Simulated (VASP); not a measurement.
VASP runs on TaS$_{2}$ (space group P-3m1) share one base input (PBE GGA, plane waves, VASP's PBE PAW potentials (set 64)) and change the settings named in each case.

INCAR:
```
# general
SYSTEM  = TaS2
PREC    = Accurate
ENCUT   = 300
LREAL   = .FALSE.
LASPH   = .TRUE.

# electronic loop
EDIFF   = 1E-6
NELM    = 100
ALGO    = Normal
LMAXMIX = 6

# smearing
ISMEAR  = -1
SIGMA   = 0.136

# functional
GGA     = PE

# ions
ISIF    = 2

# output
LWAVE   = .FALSE.
LCHARG  = .FALSE.
```

**KPOINTS**
```
Automatic mesh
0
Gamma
9 9 5
0 0 0
```

**POSCAR**
```
TaS2
1
    3.3544440000     0.0000000000     0.0000000000
   -1.6772220000     2.9050340000     0.0000000000
    0.0000000000     0.0000000000     6.1161690000
Ta S
1 2
Direct
  0.0000000000   0.0000000000   0.0000000000
  0.6666670000   0.3333330000   0.7542800000
  0.3333330000   0.6666670000   0.2457200000
```

POTCAR, in this order: Ta_pv S (PBE.64 set). Program: vasp_std.

```csv
change,E (eV/atom),P (GPa),−TS (eV)
base run,-7.7014,4.35,-0.0856
GGA = PS,-8.1804,0.12,-0.0859
"GGA_COMPAT = .FALSE., LNONCOLLINEAR = .TRUE., LSORBIT = .TRUE., MAGMOM = 0.0 0.0 0.0 0.0 0.0 0.0 0.0 0.0 0.0, program vasp_ncl",-7.9246,4.44,-0.0870
KPOINTS 3×3×2 Γ-centred mesh,-7.6721,4.93,-0.1169
"LDAU = .TRUE., LDAUJ = 0 0, LDAUL = 2 -1, LDAUTYPE = 2, LDAUU = 7.0 0",(withheld),(withheld),(withheld)
```

Q: Some entries are withheld; supply them.

A: 
- LDAU = .TRUE., LDAUJ = 0 0, LDAUL = 2 -1, LDAUTYPE = 2, LDAUU = 7.0 0, E (eV/atom): -5.7150
- LDAU = .TRUE., LDAUJ = 0 0, LDAUL = 2 -1, LDAUTYPE = 2, LDAUU = 7.0 0, P (GPa): 11.52
- LDAU = .TRUE., LDAUJ = 0 0, LDAUL = 2 -1, LDAUTYPE = 2, LDAUU = 7.0 0, −TS (eV): -0.0738

Energies of different potentials or functionals have different zeros.

The structure comes from a computed database's TaS2 entry; how it stands against other phases isn't given here. The cell was not relaxed at this level. The electron count is odd and the run is not spin-polarised, which forces a metal.
